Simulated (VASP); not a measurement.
VASP runs on MnS (space group Fm-3m) share one base input (LDA (Ceperley-Alder, Perdew-Zunger), plane waves, VASP's LDA PAW potentials (set 64)) and change the settings named in each case.

INCAR:
```
SYSTEM  =  MnS
PREC  =  Accurate; ENCUT  =  300; LREAL  =  .FALSE.
LASPH  =  .TRUE.
EDIFF  =  1E-6; NELM  =  100; ALGO  =  Normal
LMAXMIX  =  4
ISMEAR  =  0; SIGMA  =  0.272
MAGMOM  =  0.0 4.0
ISPIN  =  2
ISIF  =  2
LWAVE  =  .FALSE.; LCHARG  =  .FALSE.; LORBIT  =  11
```

**POSCAR**
```
MnS
3.5320210
  0.0000000000   0.7071067811   0.7071067811
  0.7071067811   0.0000000000   0.7071067811
  0.7071067811   0.7071067811   0.0000000000
S Mn
1 1
Cartesian
  0.0000000000   0.0000000000   0.0000000000
  0.7071067811   0.7071067811   0.7071067811
```

KPOINTS:
```
Automatic mesh
0
Gamma
11 11 11
0 0 0
```

POTCAR, in this order: S Mn_pv (LDA.64 set). Program: vasp_std.

| change | E(σ→0) (eV/atom) | pressure (GPa) | moment (μB) | −TS (eV) |
|---|---|---|---|---|
| base run | -7.6286 | -9.01 | 4.01 | -0.0555 |
| EDIFF = 1E-01 | -7.6320 | -5.43 | 4.18 | -0.0542 |
| EDIFF = 1E-02 | -7.6322 | … | … | -0.0542 |
| EDIFF = 1E-03 | -7.6286 | -9.69 | 4.01 | -0.0555 |
| EDIFF = 1E-04 | -7.6286 | -8.97 | 4.01 | -0.0554 |
| EDIFF = 1E-05 | -7.6286 | -9.01 | 4.01 | -0.0555 |
| EDIFF = 1E-06 | -7.6286 | -9.01 | 4.01 | -0.0555 |
| EDIFF = 1E-08 | -7.6286 | -8.86 | 4.01 | -0.0554 |
| EDIFF = 1E-10 | -7.6286 | -8.86 | 4.01 | -0.0554 |
| EDIFF = 1E-12 | -7.6286 | -8.86 | 4.01 | -0.0554 |
| SIGMA = 0.03, KPOINTS 8×8×8 Γ-centred mesh | -7.6293 | -9.16 | 4.02 | -0.0010 |
| SIGMA = 0.1, KPOINTS 8×8×8 Γ-centred mesh | -7.6297 | -9.21 | 4.01 | -0.0058 |
| SIGMA = 0.3, KPOINTS 8×8×8 Γ-centred mesh | -7.6284 | -9.53 | 3.97 | -0.0664 |

**Question.** Complete the blanks.

**Answer.** 
- EDIFF = 1E-02, pressure (GPa): -5.95
- EDIFF = 1E-02, moment (μB): 4.17

Energies of different potentials or functionals have different zeros.  The moments were started parallel, and other spin orders were not tried in this run. At 300 eV the pressure can carry a Pulay error.

Left out are runs that ran out of time, are held back, or changed the cell or the kind of run, fixed moments of cells without a moment, rows past the twelfth, gaps on odd meshes, pressures of charged cells and columns that move by less than the noise.

The structure was generated: MnS was put into an ordered model structure, which need not be its known phase. The cell was not relaxed at this level, its lattice was scaled by up to 2.5 %.
